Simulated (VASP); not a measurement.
# W2N in VASP: a series of runs

One slab, W2N, is run at these levels: PBE+D3(BJ); tasks: single point.

All numbers are computed with VASP 6.6.1; they aren't measurements. Logs are shortened: lines on timing, memory, paths and dates and some standing lists are left out, and cuts for length are marked.

## 1. The slab as given

The cell holds a slab with vacuum, 3 atoms: a = 2.763 Å, b = 2.763 Å, c = 30.000 Å, α = 90.00°, β = 90.00°, γ = 120.00°.

The cell was built by a generator and needn't be a form met in nature.

## 2. Single point, PBE+D3(BJ)

File INCAR:

```
SYSTEM = W2N
PREC = Accurate
ENCUT = 520
EDIFF = 1E-6
ISMEAR = 0
SIGMA = 0.1
LREAL = .False.
LASPH = .True.
NELM = 100
ALGO = Fast
ISIF = 2
LWAVE = .False.
LCHARG = .False.
LDIPOL = .True.
IDIPOL = 3
DIPOL = 0.5 0.5 0.500
GGA = PE
IVDW = 12
NBANDS = 24
```

File KPOINTS:

```
Automatic mesh
0
Gamma
  15 15 1
  0 0 0
```

File POSCAR:

```
W2N
1.0
    2.7631953966      0.0000000000      0.0000000000
   -1.3815976983      2.3929974091      0.0000000000
    0.0000000000      0.0000000000     30.0000000000
W N
2 1
Direct
    0.3333333333      0.6666666667      0.5487186473
    0.6666666667      0.3333333333      0.4512813527
    0.0000000000      0.0000000000      0.5000000000
```

Potentials or basis: VASP PAW PBE potentials, release 64 (W_sv, N).

Command:

```console
> cat potpaw_PBE.64/W_sv/POTCAR potpaw_PBE.64/N/POTCAR > POTCAR
> mpirun -np 1 vasp_std > vasp.out
```

OUTCAR:

```text
SYSTEM = W2N
   PREC = Accurate
   ENCUT = 520
   EDIFF = 1E-6
   ISMEAR = 0
   LREAL = .False.
   LASPH = .True.
   NELM = 100
   ISIF = 2
   GGA = PE
   IVDW = 12
 IVDW          = 12

 ion  position               nearest neighbor table
   1  0.333  0.667  0.549-   3 2.16   3 2.16   3 2.16   2 3.33   2 3.33   2 3.33
   2  0.667  0.333  0.451-   3 2.16   3 2.16   3 2.16   1 3.33   1 3.33   1 3.33
   3  0.000  0.000  0.500-   1 2.16   2 2.16   2 2.16   1 2.16   2 2.16   1 2.16

  LATTYP: Found a hexagonal cell.
 ALAT       =     2.7631953966
 C/A-ratio  =    10.8569955049

  Lattice vectors:

 A1 = (   2.7631953966,   0.0000000000,   0.0000000000)
 A2 = (  -1.3815976983,   2.3929974091,   0.0000000000)
 A3 = (   0.0000000000,   0.0000000000,  30.0000000000)

Analysis of symmetry for initial positions (statically):
=====================================================================
 Subroutine PRICEL returns:
 Original cell was already a primitive cell.

 Routine SETGRP: Setting up the symmetry group for a
 hexagonal supercell.

 Subroutine GETGRP returns: Found 12 space group operations
 (whereof 12 operations were pure point group operations)
 out of a pool of 24 trial point group operations.

The static configuration has the point symmetry D_3d.

Analysis of symmetry for dynamics (positions and initial velocities):
=====================================================================
 Subroutine PRICEL returns:
 Original cell was already a primitive cell.

 Routine SETGRP: Setting up the symmetry group for a
 hexagonal supercell.

 Subroutine GETGRP returns: Found 12 space group operations
 (whereof 12 operations were pure point group operations)
 out of a pool of 24 trial point group operations.

The dynamic configuration has the point symmetry D_3d.

 Subroutine INISYM returns: Found 12 space group operations
 (whereof 12 operations are pure point group operations),
 and found     1 'primitive' translations

----------------------------------------------------------------------------------------

                                     Primitive cell

  volume of cell :     198.3696

  direct lattice vectors                    reciprocal lattice vectors
     2.763195397  0.000000000  0.000000000     0.361899850  0.208942976  0.000000000
    -1.381597698  2.392997409  0.000000000     0.000000000  0.417885952  0.000000000
     0.000000000  0.000000000 30.000000000     0.000000000  0.000000000  0.033333333

  length of vectors
     2.763195397  2.763195397 30.000000000     0.417885952  0.417885952  0.033333333

  position of ions in fractional coordinates (direct lattice)
     0.333333333  0.666666667  0.548718647
     0.666666667  0.333333333  0.451281353
     0.000000000  0.000000000  0.500000000

  ion indices of the primitive-cell ions
   primitive index   ion index
                 1           1
                 2           2
                 3           3

----------------------------------------------------------------------------------------

 KPOINTS: Automatic mesh

Automatic generation of k-mesh.
 Grid dimensions read from file:
 generate k-points for:   15   15    1

 Generating k-lattice:

  Cartesian coordinates                     Fractional coordinates (reciprocal lattice)
     0.024126657  0.013929532  0.000000000     0.066666667 -0.000000000  0.000000000
     0.000000000  0.027859063  0.000000000     0.000000000  0.066666667  0.000000000
     0.000000000  0.000000000  0.033333333     0.000000000  0.000000000  1.000000000

  Length of vectors
     0.027859063  0.027859063  0.033333333

  Shift w.r.t. Gamma in fractional coordinates (k-lattice)
     0.000000000  0.000000000  0.000000000

 Subroutine IBZKPT returns following result:
 ===========================================

 Found     27 irreducible k-points:

 Following reciprocal coordinates:
            Coordinates               Weight
  0.000000  0.000000  0.000000      1.000000
  0.066667 -0.000000  0.000000      6.000000
  0.133333  0.000000  0.000000      6.000000
  0.200000  0.000000  0.000000      6.000000
  0.266667  0.000000  0.000000      6.000000
  0.333333 -0.000000  0.000000      6.000000
[... 16 lines left out ...]
  0.333333  0.200000  0.000000     12.000000
  0.400000  0.200000  0.000000      6.000000
 [... further k-points ...]
   k-points           NKPTS =     27   k-points in BZ     NKDIM =     27   number of bands    NBANDS=     24
   number of dos      NEDOS =    301   number of ions     NIONS =      3
   total plane-waves  NPLWV = 129024
   dimension x,y,z NGX =    24 NGY =   24 NGZ =  224
   dimension x,y,z NGXF=    48 NGYF=   48 NGZF=  448
   ions per type =               2   1
   NGX,Y,Z   is equivalent  to a cutoff of  14.44, 14.44, 12.41 a.u.
   NGXF,Y,Z  is equivalent  to a cutoff of  28.88, 28.88, 24.83 a.u.
 SYSTEM =  W2N
   PREC   = accura    normal or accurate (medium, high low for compatibility)
   ISTART =      0    job   : 0-new  1-cont  2-samecut
   ICHARG =      2    charge: 1-file 2-atom 10-const
   ISPIN  =      1    spin polarized calculation?
   LNONCOLLINEAR =      F non collinear calculations
   LSORBIT =      F    spin-orbit coupling
   LASPH  =      T    aspherical Exc in radial PAW
   ENCUT  =  520.0 eV  38.22 Ry    6.18 a.u.   5.14  5.14 55.78*2*pi/ulx,y,z
   NELM   =    100;   NELMIN=  2; NELMDL= -5     # of ELM steps
   EDIFF  = 0.1E-05   stopping-criterion for ELM
   LREAL  =      F    real-space projection
   EDIFFG = 0.1E-04   stopping-criterion for IOM
   NSW    =      0    number of steps for IOM
   IBRION =     -1    ionic relax: 0-MD 1-quasi-New 2-CG
   NFREE  =      0    steps in history (QN), initial steepest desc. (CG)
   ISIF   =      2    stress and relaxation
   ISYM   =      2    0-nonsym 1-usesym 2-fastsym
   POTIM  = 0.5000    time-step for ionic-motion
   TEBEG  =    0.0;   TEEND  =   0.0 temperature during run
   PSTRESS=    0.0 pullay stress
   NELECT =      33.0000    total number of electrons
   NUPDOWN=      -1.0000    fix difference up-down
   EMIN   =  10.00;   EMAX   =-10.00  energy-range for DOS
   EFERMI =   0.00;   METHOD = LEGACY
   ISMEAR =     0;   SIGMA  =   0.10  broadening in eV -4-tet -1-fermi 0-gaus
   EFERMI_NEDOS =   21; number of points for ismear=-14 and -15
   IALGO  =     68    algorithm
   IMIX   =      4    mixing-type and parameters
     AMIX     =   0.40;   BMIX     =  1.00
     AMIX_MAG =   1.60;   BMIX_MAG =  1.00
  volume/ion in A,a.u.               =      66.12       446.22
  Fermi-wavevector in a.u.,A,eV,Ry     =   0.900370  1.701453 11.029788  0.810667
  Thomas-Fermi vector in A             =   2.023319
   LORBIT       =      0    0 simple, 1 ext, 2 COOP (PROOUT), +10 PAW based schemes
   GGA     = PE    functional components
   LHFCALC =     F    Hartree Fock is set to
   AEXX    =    0.0000 exact exchange contribution
   IVDW    =    12    specifies the selected vdW correction
   LEPSILON=     F    determine dielectric tensor
   LRPA    =     F    only Hartree local field effects (RPA)
 non-spin polarized calculation
 RMM-DIIS sequential band-by-band and
 Gauss-broadening in eV      SIGMA  =   0.10
  energy-cutoff  :      520.00
  volume of cell :      198.37
 maximum number of plane-waves:      5378
 NGX is ok and might be reduce to    24
   NGX = 11   NGY = 11   NGZ =111

 number of electron      32.9999995 magnetization

 dipolmoment           0.000000      0.000000      0.000000 electrons x Angstroem

 Free energy of the ion-electron system (eV)
  ---------------------------------------------------
  ext. energy  EPLUGINS =         0.00000000
  ---------------------------------------------------
  free energy    TOTEN  =       -31.35416945 eV

  energy without entropy =      -31.34266434  energy(sigma->0) =      -31.34841690

 E-fermi :  -2.0970     XC(G=0):  -3.1916

 val. band max:       -2.0973378632   @ k =   0.4667   0.0000   0.0000
 cond. band min:      -2.0852293329   @ k =   0.2667   0.2000   0.0000
 fundamental gap:      0.0121085303
 Fermi energy:        -2.0969981112

 k-point     1 :       0.0000    0.0000    0.0000
  band No.  band energies     occupation
      1     -76.7474      2.00000
      2     -76.7397      2.00000
      3     -41.3685      2.00000
      4     -41.1482      2.00000
      5     -40.2638      2.00000
      6     -40.2638      2.00000
[... 16 lines left out ...]
     23       2.2213      0.00000
     24       2.4554      0.00000

 k-point     2 :       0.0667   -0.0000    0.0000
  band No.  band energies     occupation
      1     -76.7428      2.00000
      2     -76.7353      2.00000
      3     -41.3579      2.00000
      4     -41.1416      2.00000
      5     -40.3197      2.00000
      6     -40.3119      2.00000
[... 16 lines left out ...]
     23       1.9244      0.00000
     24       2.6027      0.00000

 k-point     3 :       0.1333    0.0000    0.0000
  band No.  band energies     occupation
      1     -76.7297      2.00000
      2     -76.7226      2.00000
      3     -41.3275      2.00000
      4     -41.1232      2.00000
      5     -40.4758      2.00000
      6     -40.4646      2.00000
[... 16 lines left out ...]
     23       1.5938      0.00000
     24       2.3751      0.00000
[... 514 lines left out ...]
 k-point    23 :       0.3333    0.2000    0.0000
  band No.  band energies     occupation
      1     -76.6338      2.00000
      2     -76.6318      2.00000
      3     -41.3215      2.00000
      4     -41.2871      2.00000
      5     -41.0605      2.00000
      6     -41.0110      2.00000
[... 16 lines left out ...]
     23       5.3397      0.00000
     24       5.7177      0.00000

 k-point    24 :       0.4000    0.2000    0.0000
  band No.  band energies     occupation
      1     -76.6298      2.00000
      2     -76.6283      2.00000
      3     -41.3429      2.00000
      4     -41.3088      2.00000
      5     -41.0507      2.00000
      6     -41.0090      2.00000
[... 16 lines left out ...]
     23       5.9243      0.00000
     24       5.9867      0.00000

 [... further k-points ...]

------------------------ aborting loop because EDIFF is reached ----------------------------------------

 vacuum level on the upper side and lower side of the slab       (xc-potential included)        -0.007        -0.007

 Edisp (eV)   -0.97361

 E8    (eV) :    -0.4838

  FORCE on cell =-STRESS in cart. coord.  units (eV):
  Direction    XX          YY          ZZ          XY          YZ          ZX
  --------------------------------------------------------------------------------------
  -------------------------------------------------------------------------------------
  Total       0.28933     0.28933     0.23742     0.00000     0.00000     0.00000
  in kB       2.33687     2.33687     1.91761     0.00000     0.00000     0.00000
  external pressure =        2.20 kB  Pullay stress =        0.00 kB

 VOLUME and BASIS-vectors are now :
 -----------------------------------------------------------------------------
  energy-cutoff  :      520.00
  volume of cell :      198.37
      direct lattice vectors                 reciprocal lattice vectors
     2.763195397  0.000000000  0.000000000     0.361899850  0.208942976  0.000000000
    -1.381597698  2.392997409  0.000000000     0.000000000  0.417885952  0.000000000
     0.000000000  0.000000000 30.000000000     0.000000000  0.000000000  0.033333333

 POSITION                                       TOTAL-FORCE (eV/Angst)
 -----------------------------------------------------------------------------------
     -0.00000      1.59533     16.46156        -0.000000      0.000000      0.092953
      1.38160      0.79767     13.53844         0.000000     -0.000000     -0.092953
      0.00000      0.00000     15.00000        -0.000000      0.000000      0.000000
 -----------------------------------------------------------------------------------
    total drift:                                0.000000      0.000000     -0.000000

  FREE ENERGIE OF THE ION-ELECTRON SYSTEM (eV)
  ---------------------------------------------------
  free  energy   TOTEN  =       -32.3277834652 eV

  energy  without entropy=      -32.3162783583  energy(sigma->0) =      -32.32203091

 vacuum level on the upper side and lower side of the slab         3.203         3.203
```

Wall time 3.2 min (1 thread of Intel Xeon Platinum 8259CL at 2.50GHz (Skylake/Cascade Lake), shared host); peak memory 0.42 GiB.

Results:

| Quantity | Value |
| --- | --- |
| Free energy | -32.3278 eV |
| Largest force | 0.093 eV/Å |
| Band gap on the k mesh | none (metal or under the smearing width) |
| Dispersion energy per atom | -0.325 eV |

Forces in eV/Å, atoms in the order of the input:
```
W    0.000  0.000  0.093
W    0.000  0.000 -0.093
N    0.000  0.000  0.000
```

The run has no spin-orbit coupling, so splittings on W are missing.

## 3. Single point, PBE+D3(BJ)

File INCAR:

```
  ALGO = Fast
  DIPOL = 0.5 0.5 0.500
  EDIFF = 1E-7
  ENCUT = 520
  GGA = PE
  IDIPOL = 3
  ISIF = 2
  ISMEAR = 0
  IVDW = 12
  LASPH = T
  LCHARG = F
  LDIPOL = T
  LREAL = F
  LWAVE = F
  NBANDS = 24
  NELM = 100
  PREC = Accurate
  SIGMA = 0.1
```

File KPOINTS:

```
k-points
0
Gamma
  18 18 1
```

File POSCAR:

```
W2N
1.0
    2.7640499705      0.0000000000      0.0000000000
   -1.3820249853      2.3937374918      0.0000000000
    0.0000000000      0.0000000000     30.0000000000
W N
2 1
Direct
    0.3333333333      0.6666666667      0.5486703054
    0.6666666667      0.3333333333      0.4513296946
    0.0000000000      0.0000000000      0.5000000000
```

Potentials or basis: VASP PAW PBE potentials, release 64 (W_sv, N).

Command:

```console
> cat potpaw_PBE.64/W_sv/POTCAR potpaw_PBE.64/N/POTCAR > POTCAR
> mpirun -np 1 vasp_std > vasp.out
```

It took 4.9 min on 1 thread of Intel Xeon Platinum 8259CL at 2.50GHz (Skylake/Cascade Lake), shared host; peak memory 0.44 GiB.

Results (log left out):

```
Free energy                : -32.3294 eV
Largest force              : 0.096 eV/Å
Band gap on the k mesh     : none (metal or under the smearing width)
Dispersion energy per atom : -0.324 eV
```

Forces in eV/Å, atoms in the order of the input:
```
W    0.000  0.000  0.096
W    0.000  0.000 -0.096
N    0.000  0.000  0.000
```

Levels at points of the mesh, in eV from the Fermi level:
| k point | band 14 | band 15 | band 16 | band 17 | band 18 | band 19 |
| --- | --- | --- | --- | --- | --- | --- |
| (0.00, 0.00, 0.00) | -1.40 | -1.28 | -1.20 | -0.99 | -0.99 | 0.70 |
| (0.50, 0.00, 0.00) | -2.46 | -0.91 | 0.12 | 0.97 | 1.53 | 2.60 |

## 4. Single point, PBE+D3(BJ)

File INCAR:

```
ALGO = Fast
DIPOL = 0.5 0.5 0.500
EDIFF = 1E-6
ENCUT = 520
GGA = PE
IDIPOL = 3
ISIF = 2
ISMEAR = 0
IVDW = 12
LASPH = T
LCHARG = F
LDIPOL = T
LREAL = F
LWAVE = F
NBANDS = 24
NELM = 100
PREC = Accurate
SIGMA = 0.1
```

KPOINTS is that of step 3.

File POSCAR:

```
W2N
1.0
    2.7631953966      0.0000000000      0.0000000000
   -1.3815976983      2.3929974091      0.0000000000
    0.0000000000      0.0000000000     30.0000000000
W N
2 1
Direct
    0.3333333333      0.6666666667      0.5487186473
    0.6666666667      0.3333333333      0.4512813527
    0.0000000000      0.0000000000      0.5000000000
```

Command:

```console
> cat potpaw_PBE.64/W_sv/POTCAR potpaw_PBE.64/N/POTCAR > POTCAR
> mpirun -np 1 vasp_std > vasp.out
```

Run time: 4.2 min. Hardware: 1 thread of Intel Xeon Platinum 8259CL at 2.50GHz (Skylake/Cascade Lake), shared host; peak memory 0.45 GiB.

The run converged. Its results:

```
Free energy                : -32.3294 eV
Largest force              : 0.082 eV/Å
Band gap on the k mesh     : none (metal or under the smearing width)
Dispersion energy per atom : -0.325 eV
```

Forces in eV/Å, atoms in the order of the input:
```
W    0.000  0.000  0.082
W    0.000  0.000 -0.082
N    0.000  0.000  0.000
```

Levels at points of the mesh, in eV from the Fermi level:
```csv
k point,band 12,band 13,band 14,band 15,band 16,band 17,band 18,band 19,band 20,band 21
"(0.00, 0.00, 0.00)",-4.53,-4.53,-1.40,-1.28,-1.20,-0.99,-0.99,0.70,0.70,1.78
"(0.50, 0.00, 0.00)",-5.26,-5.13,-2.47,-0.92,0.13,0.97,1.53,2.61,4.02,5.09
```

## 5. Summary

```tsv
cell	k mesh	further INCAR settings	gap on the mesh (eV)	largest force (eV/Å)
P-3m1, 66.12 Å³/atom	15 × 15 × 1	ALGO = Fast; EDIFF = 1e-06; NBANDS = 24	none	0.09
P-3m1, 66.16 Å³/atom	18 × 18 × 1	ALGO = Fast; EDIFF = 1e-07; NBANDS = 24	none	0.10
P-3m1, 66.12 Å³/atom	18 × 18 × 1	ALGO = Fast; EDIFF = 1e-06; NBANDS = 24	none	0.08
```

Alike in all rows: task single point; level PBE+D3(BJ); potentials or basis VASP PAW PBE potentials, release 64 (W_sv, N); no spin polarisation; cutoff (eV) 520; smearing gaussian 0.1 eV.

Every run on the cell as given and a fine mesh finds a metal.

Absolute energies hang on the potentials; compare differences alone.
